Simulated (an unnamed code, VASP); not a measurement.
**One calculation of GeBr, two programs**

The input INCAR:

```
PREC     = Accurate       # precision mode
ENCUT    = 600            # plane-wave cutoff, eV
EDIFF    = 1E-6           # SCF threshold, eV
ISMEAR   = 0              # smearing method
SIGMA    = 0.1            # smearing width, eV
LREAL    = F              # projectors in reciprocal space
LASPH    = T              # aspherical terms in the spheres
NELM     = 60             # most SCF steps
ALGO     = Normal         # electronic algorithm
ISIF     = 3              # what is computed and relaxed
LWAVE    = F              # write WAVECAR
LCHARG   = F              # write CHGCAR
GGA      = PE             # functional
IBRION   = 2              # ionic algorithm
NSW      = 100            # ionic steps
EDIFFG   = -0.01          # ionic threshold
```

Contents of KPOINTS:

```
regular mesh
0
Gamma
  16 16 16
```

The input POSCAR:

```
GeBr
1.0
    0.0000000000      2.9691247400      2.9691247400
    2.9691247400      0.0000000000      2.9691247400
    2.9691247400      2.9691247400      0.0000000000
Ge Br
1 1
Direct
    0.5000000000      0.5000000000      0.5000000000
    0.0000000000      0.0000000000      0.0000000000
```

Input for the unnamed code:

```yaml
crystal:
  lattice:
    - [0.0, 2.96912474, 2.96912474]
    - [2.96912474, 0.0, 2.96912474]
    - [2.96912474, 2.96912474, 0.0]
  atoms:
    - { symbol: Ge, position: [0.5, 0.5, 0.5] }
    - { symbol: Br, position: [0.0, 0.0, 0.0] }
basis:
  ecutwfc: 420
kpoints:
  mp_grid: { grid: [16, 16, 16] }
hamiltonian:
  xc: pbe
scf:
  occupations: { method: gaussian, width: 0.1 }
output:
  forces: true
  stress: true
  eigenvalues: true
  write_density: true
  write_potential: true
  elf: true
  volumetric_format: npy
relax:
  adjacent_minimum: "off"
  f_tol: 0.01
  max_steps: 80
  cell: { stress_tol: 0.05 }
```

Change from the starting cell: species swapped into the YbAs type (Fm-3m, No. 225).

Alike in both runs: task relaxation of cell and atoms; functional PBE; k mesh 16 × 16 × 16; occupations gaussian, width 0.1 eV; no spin polarisation.

|  | VASP | unnamed code |
| --- | --- | --- |
| version | VASP 6.6.1 | unnamed code |
| potentials or method | VASP PAW PBE potentials, release 64 (Ge_d, Br) | scalar-relativistic, plane waves, PAW |
| plane-wave cutoff (eV) | 600 | 420 |
| valence electrons in the cell | 21 | 21 |

```tsv
	VASP	unnamed code	unnamed code less VASP
gap on the k mesh at the Fermi level, each at its own relaxed structure (eV)	none	none	-
relaxed volume (Å³/atom)	27.71	27.68	-0.034
relaxed cell length with the largest relative difference (Å)	4.280	4.278	-0.0017
energy change over the relaxation (meV/atom)	-9	-9	+0.1
```

A gap of «none» marks a metal or a gap that the smearing closes.

Caveats: an odd number of electrons without spin polarisation forces a metal; a magnetic or distorted state may lie lower.

How long it took:

- unnamed code: 45 s of wall time on 1 thread of an Intel Xeon at 2.5 GHz (Skylake/Cascade Lake), started by `dft run input.yaml --threads 1 --pin off --max-ram 2560MiB --backend cpu --events-out ev --progress --plain --runs-dir out`.

Each time is that of a single run on a shared host, so it is rough. The unnamed code's time covers its whole relaxation, of 4 steps. The unnamed code was a development build. These times show the scale of the cost.
